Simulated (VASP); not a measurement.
All values below come from PBE GGA, VASP's PBE PAW potentials (set 64) (plane waves; VASP).

The input files of a VASP run:

### INCAR
```
# general
SYSTEM   =  Ru37 less a layer
PREC     =  Normal
ENCUT    =  400
LREAL    =  Auto
LASPH    =  .True.
ISYM     =  0

# electronic loop
EDIFF    =  1E-5
NELM     =  100
NELMIN   =  4
ALGO     =  Fast
LMAXMIX  =  4

# smearing
ISMEAR   =  1
SIGMA    =  0.1

# functional
GGA      =  PE

# ions
IBRION   =  2
NSW      =  60
ISIF     =  2
EDIFFG   =  -0.03

# output
LWAVE    =  .False.
LCHARG   =  .False.
```

**KPOINTS**
```
Automatic mesh
0
Monkhorst-Pack
2 2 1
0 0 0
```

### POSCAR
```
Ru37 less a layer
1.0
  8.1480306808   0.0000000000   0.0000000000
  4.0740153404   7.0564020307   0.0000000000
  0.0000000000   0.0000000000  20.4066461649
Ru
28
direct
  0.0000000000   0.0000000000   0.4476000000
  0.3333330000   0.0000000000   0.4476000000
  0.6666670000   0.0000000000   0.4476000000
  0.0000000000   0.3333330000   0.4476000000
  0.3333330000   0.3333330000   0.4476000000
  0.6666670000   0.3333330000   0.4476000000
  0.0000000000   0.6666670000   0.4476000000
  0.3333330000   0.6666670000   0.4476000000
  0.6666670000   0.6666670000   0.4476000000
 -0.1111110000   0.2222220000   0.5524000000
  0.2222220000   0.2222220000   0.5524000000
  0.5555560000   0.2222220000   0.5524000000
 -0.1111110000   0.5555560000   0.5524000000
  0.2222220000   0.5555560000   0.5524000000
  0.5555560000   0.5555560000   0.5524000000
 -0.1111110000   0.8888890000   0.5524000000
  0.2222220000   0.8888890000   0.5524000000
  0.5555560000   0.8888890000   0.5524000000
  0.0000000000   0.0000000000   0.6571990000
  0.3333330000   0.0000000000   0.6571990000
  0.6666670000   0.0000000000   0.6571990000
  0.0000000000   0.3333330000   0.6571990000
  0.3333330000   0.3333330000   0.6571990000
  0.6666670000   0.3333330000   0.6571990000
  0.0000000000   0.6666670000   0.6571990000
  0.3333330000   0.6666670000   0.6571990000
  0.6666670000   0.6666670000   0.6571990000
  0.4444440000   0.4444440000   0.7458570000
```

POTCAR, in this order: Ru (PBE.64 set). Program: vasp_std.

The run wrote:

### OUTCAR
```
 ion  position               nearest neighbor table
   1  0.000  0.000  0.448-  16 2.65  17 2.65  10 2.65   3 2.72   2 2.72   8 2.72   4 2.72   6 2.72
                             7 2.72
   2  0.333  0.000  0.448-  17 2.65  11 2.65  18 2.65   1 2.72   4 2.72   5 2.72   8 2.72   9 2.72
                             3 2.72
   3  0.667  0.000  0.448-  18 2.65  16 2.65  12 2.65   1 2.72   6 2.72   7 2.72   9 2.72   5 2.72
                             2 2.72
   4  0.000  0.333  0.448-  10 2.65  11 2.65  13 2.65   6 2.72   5 2.72   2 2.72   1 2.72   9 2.72
                             7 2.72
   5  0.333  0.333  0.448-  11 2.65  12 2.65  14 2.65   4 2.72   2 2.72   3 2.72   7 2.72   6 2.72
                             8 2.72
   6  0.667  0.333  0.448-  12 2.65  10 2.65  15 2.65   4 2.72   1 2.72   3 2.72   5 2.72   9 2.72
                             8 2.72
   7  0.000  0.667  0.448-  13 2.65  14 2.65  16 2.65   9 2.72   8 2.72   3 2.72   1 2.72   5 2.72
                             4 2.72
   8  0.333  0.667  0.448-  14 2.65  17 2.65  15 2.65   7 2.72   1 2.72   2 2.72   9 2.72   6 2.72
                             5 2.72
   9  0.667  0.667  0.448-  15 2.65  13 2.65  18 2.65   7 2.72   3 2.72   2 2.72   4 2.72   8 2.72
                             6 2.72
  10  0.889  0.222  0.552-  22 2.65  24 2.65  19 2.65   6 2.65   4 2.65   1 2.65  12 2.72  11 2.72
                            17 2.72  16 2.72  15 2.72  13 2.72
  11  0.222  0.222  0.552-  22 2.65  23 2.65  20 2.65   5 2.65   4 2.65   2 2.65  10 2.72  17 2.72
                            18 2.72  13 2.72  12 2.72  14 2.72
  12  0.556  0.222  0.552-  24 2.65  21 2.65  23 2.65   6 2.65   3 2.65   5 2.65  10 2.72  16 2.72
                            18 2.72  11 2.72  15 2.72  14 2.72
  13  0.889  0.556  0.552-  25 2.65  27 2.65  22 2.65   7 2.65   9 2.65   4 2.65  15 2.72  14 2.72
                            18 2.72  16 2.72  11 2.72  10 2.72
  14  0.222  0.556  0.552-  26 2.65  25 2.65  23 2.65   8 2.65   7 2.65   5 2.65  13 2.72  17 2.72
                            16 2.72  15 2.72  12 2.72  11 2.72
  15  0.556  0.556  0.552-  27 2.65  26 2.65  24 2.65   9 2.65   8 2.65   6 2.65  13 2.72  18 2.72
                            17 2.72  10 2.72  14 2.72  12 2.72
  16  0.889  0.889  0.552-  19 2.65  21 2.65  25 2.65   3 2.65   1 2.65   7 2.65  18 2.72  17 2.72
                            13 2.72  14 2.72  12 2.72  10 2.72
  17  0.222  0.889  0.552-  19 2.65  20 2.65  26 2.65   2 2.65   1 2.65   8 2.65  16 2.72  14 2.72
                            11 2.72  10 2.72  15 2.72  18 2.72
  18  0.556  0.889  0.552-  21 2.65  27 2.65  20 2.65   3 2.65   9 2.65   2 2.65  16 2.72  13 2.72
                            15 2.72  12 2.72  11 2.72  17 2.72
  19  0.000  0.000  0.657-  16 2.65  17 2.65  10 2.65  20 2.72  21 2.72  22 2.72  24 2.72  25 2.72
                            26 2.72
  20  0.333  0.000  0.657-  17 2.65  11 2.65  18 2.65  19 2.72  22 2.72  23 2.72  26 2.72  27 2.72
...
```

File OSZICAR:
```
...
DAV:   1    -0.239153929767E+03   -0.47152E-04   -0.20082E-01  1680   0.984E-01    0.935E-02
RMM:   2    -0.239156179272E+03   -0.22495E-02   -0.47936E-03  1680   0.188E-01    0.454E-01
RMM:   3    -0.239154147734E+03    0.20315E-02   -0.12113E-03  1653   0.969E-02    0.740E-02
RMM:   4    -0.239154135774E+03    0.11960E-04   -0.61525E-04  2003   0.463E-02    0.455E-02
RMM:   5    -0.239154122118E+03    0.13656E-04   -0.23229E-04  1914   0.259E-02    0.337E-02
RMM:   6    -0.239154110457E+03    0.11661E-04   -0.96905E-05  1653   0.219E-02    0.201E-02
RMM:   7    -0.239154110801E+03   -0.34318E-06   -0.39468E-05  1131   0.145E-02
  10 F= -.23915411E+03 E0= -.23914831E+03  d E =-.126618E-01
       N       E                     dE             d eps       ncg     rms          rms(c)
DAV:   1    -0.239155030076E+03   -0.91962E-03   -0.19426E+00  1608   0.306E+00    0.321E-01
RMM:   2    -0.239173822988E+03   -0.18793E-01   -0.46479E-02  1663   0.595E-01    0.127E+00
RMM:   3    -0.239157692214E+03    0.16131E-01   -0.12157E-02  1690   0.297E-01    0.274E-01
RMM:   4    -0.239157224493E+03    0.46772E-03   -0.61896E-03  1983   0.149E-01    0.182E-01
RMM:   5    -0.239157201630E+03    0.22863E-04   -0.32323E-03  1953   0.103E-01    0.160E-01
RMM:   6    -0.239156808175E+03    0.39346E-03   -0.13556E-03  1676   0.869E-02    0.668E-02
RMM:   7    -0.239156825269E+03   -0.17094E-04   -0.67198E-04  1938   0.508E-02    0.435E-02
RMM:   8    -0.239156796043E+03    0.29226E-04   -0.17908E-04  1817   0.294E-02    0.186E-02
RMM:   9    -0.239156798603E+03   -0.25598E-05   -0.85446E-05  1488   0.157E-02
  11 F= -.23915680E+03 E0= -.23915103E+03  d E =-.268780E-02
       N       E                     dE             d eps       ncg     rms          rms(c)
DAV:   1    -0.239156801965E+03   -0.59222E-05   -0.10249E-03  1872   0.707E-02    0.149E-02
RMM:   2    -0.239156829675E+03   -0.27710E-04   -0.10978E-04  1648   0.260E-02    0.450E-02
RMM:   3    -0.239156811445E+03    0.18231E-04   -0.31891E-05  1086   0.134E-02    0.242E-02
RMM:   4    -0.239156803092E+03    0.83530E-05   -0.89551E-06   915   0.714E-03
  12 F= -.23915680E+03 E0= -.23915103E+03  d E =-.269229E-02
       N       E                     dE             d eps       ncg     rms          rms(c)
DAV:   1    -0.239157689716E+03   -0.87827E-03   -0.56290E-01  1620   0.162E+00    0.170E-01
RMM:   2    -0.239163436491E+03   -0.57468E-02   -0.14600E-02  1658   0.326E-01    0.707E-01
RMM:   3    -0.239158492187E+03    0.49443E-02   -0.37998E-03  1695   0.162E-01    0.160E-01
RMM:   4    -0.239158262878E+03    0.22931E-03   -0.17946E-03  1967   0.795E-02    0.899E-02
RMM:   5    -0.239158300854E+03   -0.37976E-04   -0.10332E-03  2040   0.553E-02    0.912E-02
RMM:   6    -0.239158162857E+03    0.13800E-03   -0.33864E-04  1691   0.429E-02    0.266E-02
RMM:   7    -0.239158176034E+03   -0.13177E-04   -0.19107E-04  1929   0.241E-02    0.213E-02
RMM:   8    -0.239158172771E+03    0.32635E-05   -0.47135E-05  1227   0.140E-02
  13 F= -.23915817E+03 E0= -.23915249E+03  d E =-.136968E-02
       N       E                     dE             d eps       ncg     rms          rms(c)
DAV:   1    -0.239158362756E+03   -0.18672E-03   -0.13939E-01  1632   0.806E-01    0.837E-02
RMM:   2    -0.239159707662E+03   -0.13449E-02   -0.35749E-03  1652   0.163E-01    0.340E-01
RMM:   3    -0.239158575669E+03    0.11320E-02   -0.96264E-04  1709   0.808E-02    0.805E-02
RMM:   4    -0.239158518860E+03    0.56809E-04   -0.46896E-04  1981   0.399E-02    0.458E-02
RMM:   5    -0.239158528916E+03   -0.10056E-04   -0.25347E-04  1994   0.274E-02    0.448E-02
RMM:   6    -0.239158497900E+03    0.31016E-04   -0.80220E-05  1467   0.205E-02    0.136E-02
RMM:   7    -0.239158503114E+03   -0.52139E-05   -0.46847E-05  1219   0.138E-02
  14 F= -.23915850E+03 E0= -.23915288E+03  d E =-.170002E-02
       N       E                     dE             d eps       ncg     rms          rms(c)
DAV:   1    -0.239157962585E+03    0.53532E-03   -0.55722E-01  1608   0.161E+00    0.167E-01
RMM:   2    -0.239163284550E+03   -0.53220E-02   -0.14110E-02  1657   0.323E-01    0.673E-01
RMM:   3    -0.239158763072E+03    0.45215E-02   -0.37641E-03  1705   0.161E-01    0.156E-01
RMM:   4    -0.239158561421E+03    0.20165E-03   -0.17984E-03  1998   0.784E-02    0.897E-02
RMM:   5    -0.239158589034E+03   -0.27613E-04   -0.95435E-04  2020   0.539E-02    0.875E-02
RMM:   6    -0.239158463272E+03    0.12576E-03   -0.32304E-04  1687   0.421E-02    0.260E-02
RMM:   7    -0.239158476055E+03   -0.12783E-04   -0.18234E-04  1907   0.230E-02    0.202E-02
RMM:   8    -0.239158473479E+03    0.25758E-05   -0.43377E-05  1185   0.131E-02
  15 F= -.23915847E+03 E0= -.23915303E+03  d E =-.167039E-02
       N       E                     dE             d eps       ncg     rms          rms(c)
DAV:   1    -0.239158445592E+03    0.30463E-04   -0.23251E-01  1608   0.104E+00    0.108E-01
RMM:   2    -0.239160692107E+03   -0.22465E-02   -0.57601E-03  1656   0.206E-01    0.445E-01
RMM:   3    -0.239158749788E+03    0.19423E-02   -0.15189E-03  1688   0.104E-01    0.102E-01
RMM:   4    -0.239158668520E+03    0.81268E-04   -0.70070E-04  1971   0.503E-02    0.570E-02
RMM:   5    -0.239158676472E+03   -0.79518E-05   -0.38579E-04  2001   0.348E-02    0.571E-02
RMM:   6    -0.239158622111E+03    0.54361E-04   -0.13302E-04  1614   0.275E-02    0.158E-02
RMM:   7    -0.239158626828E+03   -0.47175E-05   -0.69848E-05  1438   0.147E-02
  16 F= -.23915863E+03 E0= -.23915307E+03  d E =-.182374E-02
       N       E                     dE             d eps       ncg     rms          rms(c)
DAV:   1    -0.239158585999E+03    0.36112E-04   -0.58226E-02  1632   0.521E-01    0.569E-02
RMM:   2    -0.239159189211E+03   -0.60321E-03   -0.16172E-03  1659   0.108E-01    0.228E-01
RMM:   3    -0.239158669817E+03    0.51939E-03   -0.40259E-04  1656   0.537E-02    0.578E-02
RMM:   4    -0.239158633422E+03    0.36395E-04   -0.16981E-04  1764   0.259E-02    0.284E-02
RMM:   5    -0.239158637623E+03   -0.42013E-05   -0.98694E-05  1579   0.177E-02
  17 F= -.23915864E+03 E0= -.23915314E+03  d E =-.183453E-02
       N       E                     dE             d eps       ncg     rms          rms(c)
DAV:   1    -0.239158565956E+03    0.67466E-04   -0.81897E-01  1608   0.193E+00    0.267E-01
RMM:   2    -0.239176181411E+03   -0.17615E-01   -0.35386E-02  1700   0.454E-01    0.126E+00
RMM:   3    -0.239159656624E+03    0.16525E-01   -0.87942E-03  1628   0.246E-01    0.242E-01
RMM:   4    -0.239159070601E+03    0.58602E-03   -0.37232E-03  1880   0.113E-01    0.132E-01
RMM:   5    -0.239159144363E+03   -0.73762E-04   -0.22228E-03  2042   0.793E-02    0.120E-01
RMM:   6    -0.239158953363E+03    0.19100E-03   -0.74399E-04  1713   0.614E-02    0.495E-02
RMM:   7    -0.239158962536E+03   -0.91722E-05   -0.36338E-04  1940   0.365E-02    0.364E-02
RMM:   8    -0.239158944843E+03    0.17693E-04   -0.11142E-04  1647   0.234E-02    0.156E-02
RMM:   9    -0.239158947375E+03   -0.25325E-05   -0.46145E-05  1185   0.123E-02
  18 F= -.23915895E+03 E0= -.23915367E+03  d E =-.309752E-03
       N       E                     dE             d eps       ncg     rms          rms(c)
DAV:   1    -0.239158984184E+03   -0.39341E-04   -0.77954E-02  1620   0.595E-01    0.767E-02
RMM:   2    -0.239160473113E+03   -0.14889E-02   -0.28353E-03  1704   0.131E-01    0.373E-01
RMM:   3    -0.239159066765E+03    0.14063E-02   -0.71941E-04  1623   0.716E-02    0.644E-02
RMM:   4    -0.239159037333E+03    0.29432E-04   -0.31028E-04  1857   0.326E-02    0.363E-02
RMM:   5    -0.239159037961E+03   -0.62867E-06   -0.14115E-04  1658   0.204E-02    0.300E-02
RMM:   6    -0.239159027927E+03    0.10035E-04   -0.60345E-05  1344   0.173E-02    0.139E-02
RMM:   7    -0.239159027518E+03    0.40848E-06   -0.13889E-05   919   0.870E-03
  19 F= -.23915903E+03 E0= -.23915367E+03  d E =-.389895E-03
```

OUTCAR:
```
------------------------ aborting loop because EDIFF is reached ----------------------------------------
  FORCE on cell =-STRESS in cart. coord.  units (eV):
  Direction    XX          YY          ZZ          XY          YZ          ZX
  --------------------------------------------------------------------------------------
  Total      -22.4325613    -22.5043209      0.0371577      0.0593552     -0.0283278     -0.0512276
  in kB      -30.6324574    -30.7304478      0.0507401      0.0810516     -0.0386826     -0.0699531
  external PRESSURE =     -20.4373884 kB  Pullay stress =       0.0000000 kB
  volume of cell :     1173.30
      direct lattice vectors                 reciprocal lattice vectors
     8.148030681  0.000000000  0.000000000     0.122729042 -0.070857641  0.000000000
     4.074015340  7.056402031  0.000000000     0.000000000  0.141715281  0.000000000
     0.000000000  0.000000000 20.406646165     0.000000000  0.000000000  0.049003643
 POSITION                                       TOTAL-FORCE (eV/Angst)
 -----------------------------------------------------------------------------------
     12.21781      7.05394      9.17017        -0.022745     -0.013140     -0.008320
      6.79377      7.05287      9.17020         0.006243      0.008233      0.006188
      5.43292      0.01257      9.22005        -0.002599      0.022735     -0.011526
      9.50486      2.35714      9.17021         0.008291      0.005335      0.006205
      4.08820      2.36031      9.22974         0.010254      0.006271     -0.023351
      6.77840      2.35892      9.22806        -0.016113      0.000927      0.004624
      2.72735      4.69875      9.22005         0.018071     -0.013407     -0.011994
      5.43209      4.69079      9.22806        -0.007370     -0.014420      0.004890
      8.13361      4.69593      9.22097        -0.003942     -0.002276     -0.008021
      8.16480      1.55955     11.22780        -0.004861      0.007351      0.009315
      2.70183      1.55989     11.22939         0.008251      0.004756      0.006179
      5.43280      1.57879     11.27940        -0.002922      0.012855     -0.008050
      9.50730      3.91614     11.27223         0.004603      0.005411      0.003617
      4.08352      3.91570     11.27946         0.013335     -0.014193     -0.007772
      6.77984      3.91433     11.28098        -0.005178     -0.002851     -0.003738
     10.86628      6.27364     11.27068        -0.009591     -0.005033      0.014028
      5.43302      6.29114     11.22780         0.004116     -0.007704      0.009300
      8.14513      6.27548     11.27223         0.007050      0.001571      0.003589
      0.00519      0.00298     13.31127        -0.016444     -0.009513      0.007457
      2.70802      0.00458     13.31392        -0.008109     -0.002294      0.010925
      9.50475      7.02782     13.34960         0.009283     -0.024190      0.004089
      1.35798      2.34291     13.31392        -0.006044     -0.006070      0.010939
      3.99027      2.30378     13.42453        -0.003793     -0.002077     -0.008589
      6.87327      2.30718     13.41990         0.006945     -0.012587     -0.000445
     10.83865      4.71744     13.34960        -0.016614      0.020387      0.004753
      5.43472      4.79882     13.41990        -0.007458      0.012442     -0.000497
      8.17471      4.71966     13.34958         0.018548      0.010753     -0.016545
      5.42955      3.13475     15.13162         0.018792      0.010725      0.002749
 -----------------------------------------------------------------------------------
    total drift:                                0.079590      0.046307     -0.126795
  FREE ENERGIE OF THE ION-ELECTRON SYSTEM (eV)
  ---------------------------------------------------
  free  energy   TOTEN  =      -239.1590275181 eV

  energy  without entropy=     -239.1429554725  energy(sigma->0) =     -239.15367017

 reached required accuracy - stopping structural energy minimisation
```
(Selected blocks of OUTCAR.)

File CONTCAR:
```
Ru37 less a layer
   1.00000000000000
     8.1480306807999998    0.0000000000000000    0.0000000000000000
     4.0740153403999999    7.0564020307000002    0.0000000000000000
     0.0000000000000000    0.0000000000000000   20.4066461648999997
  Ru
    28
Direct
     0.9996545733597930    0.9996517551829046    0.4493715940768230
     0.3340436652977022    0.9994996500436575    0.4493733475689131
     0.6658870386634957    0.0017807303423397    0.4518160580572375
     0.9995017696572491    0.3340421907188961    0.4493735297483878
     0.3344943923405360    0.3344925625944863    0.4522908134945147
     0.6647592329962199    0.3342946209960727    0.4522084549365763
     0.0017826565123202    0.6658852921680707    0.4518161823938944
     0.3342962629990611    0.6647571754061101    0.4522083846403119
     0.6654873274714378    0.6654853777086323    0.4518609646966047
     0.8915523678831326    0.2210121721649123    0.5502032220513535
     0.2210630951097594    0.2210609521127207    0.5502812183713680
     0.5548932964281555    0.2237388519193923    0.5527319171360577
     0.8893328738359871    0.5549768568147454    0.5523802059064029
     0.2237089593867181    0.5549147640209513    0.5527344373921760
     0.5547232065134160    0.5547210712354951    0.5528089042612019
     0.8890724691475729    0.8890709367920420    0.5523042720043624
     0.2210142718638212    0.8915502013275574    0.5502031384687647
     0.5549788725154063    0.8893308944622096    0.5523801065215386
     0.0004252293907421    0.0004229860000710    0.6523007432526767
     0.3320275601374215    0.0006491843342718    0.6524306826852293
     0.6685346050018023    0.9959496639828740    0.6541788175897492
     0.0006510227644515    0.3320260781766942    0.6524307061442968
     0.3264817445921416    0.3264804523352862    0.6578510453882416
     0.6800692127749517    0.3269619829231690    0.6576239557849822
     0.9959510627447360    0.6685330133059429    0.6541789176306998
     0.3269651946395216    0.6800661246832522    0.6576238191677417
     0.6688501449463603    0.6688479733252596    0.6541781887958711
     0.4442428910260955    0.4442414849219915    0.7415043718340105
```

The cell holds a wide vacuum, so values per volume refer to the whole cell.

The cell is a thin slab with vacuum, built from Ru (hcp): a Ru adatom in a threefold hollow site (fcc type) of the close-packed face, on three layers of Ru.
